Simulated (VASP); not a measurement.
Computed with PBE GGA, VASP's PBE PAW potentials (set 64) (plane waves; VASP).

VASP ran on this input.

File KPOINTS:
```
Automatic mesh
0
Gamma
12 12 9
0 0 0
```

**POSCAR**
```
CoPt
2.690
  1.0000000000   0.0000000000   0.0000000000
  0.0000000000   1.0000000000   0.0000000000
  0.0000000000   0.0000000000   1.3754646840
Co Pt
1 1
Cart
  0.0000000000   0.0000000000   0.0000000000
  0.5000000000   0.5000000000   0.6877323420
```

INCAR:
```
# general
SYSTEM  = CoPt
PREC    = Accurate
ENCUT   = 400
LREAL   = .FALSE.
LASPH   = .TRUE.

# electronic loop
EDIFF   = 1E-6
NELM    = 100
ALGO    = Normal
LMAXMIX = 6

# smearing
ISMEAR  = 1
SIGMA   = 0.1

# functional
GGA     = PE

# spin
ISPIN   = 2
MAGMOM  = 0 0

# ions
ISIF    = 2

# output
LWAVE   = .FALSE.
LCHARG  = .FALSE.
LORBIT  = 10
```

POTCAR, in this order: Co Pt (PBE.64 set). Program: vasp_std.

Unless said otherwise, spin-orbit coupling is left out, though it shifts the bands of the heavy elements here.

Q: What does the run give for the energy per atom (σ→0), cell moment, pressure, band gap (on the k-mesh)?

A: 
```
Item                                                         Value
------------------------  ----------------------------------------
energy per atom (σ→0)                               -6.487 eV/atom
cell moment                                                0.00 μB
band gap (on the k-mesh)  none (metal, semimetal or under 0.01 eV)
pressure                                                 -6.06 GPa
```

**OSZICAR**
```
...
DAV:   9    -0.129765876532E+02    0.25082E-01   -0.55033E-02 10741   0.386E+00    0.635E-01
DAV:  10    -0.129750422860E+02    0.15454E-02   -0.14404E-03  7901   0.481E-01    0.230E-01
DAV:  11    -0.129748270935E+02    0.21519E-03   -0.24241E-04 10990   0.287E-01    0.760E-02
DAV:  12    -0.129748420628E+02   -0.14969E-04   -0.24202E-05  9446   0.706E-02    0.670E-02
DAV:  13    -0.129748271033E+02    0.14959E-04   -0.60972E-06  7555   0.465E-02    0.340E-02
DAV:  14    -0.129748232017E+02    0.39016E-05   -0.49871E-06  6646   0.396E-02    0.109E-02
DAV:  15    -0.129748238267E+02   -0.62498E-06   -0.29960E-07  4120   0.699E-03
   1 F= -.12974824E+02 E0= -.12974651E+02  d E =-.518144E-03  mag=     0.0000
```

The compound is CoPt in the L1_0 structure. It is a ferromagnet, but with zero starting moments the run stayed in the non-magnetic state, so the moment, energy and pressure above are not those of the ground state. The cell was not relaxed at this level. The run is one of a series of settings (MAGMOM = 0 0 against the base run), some of them coarse on purpose.
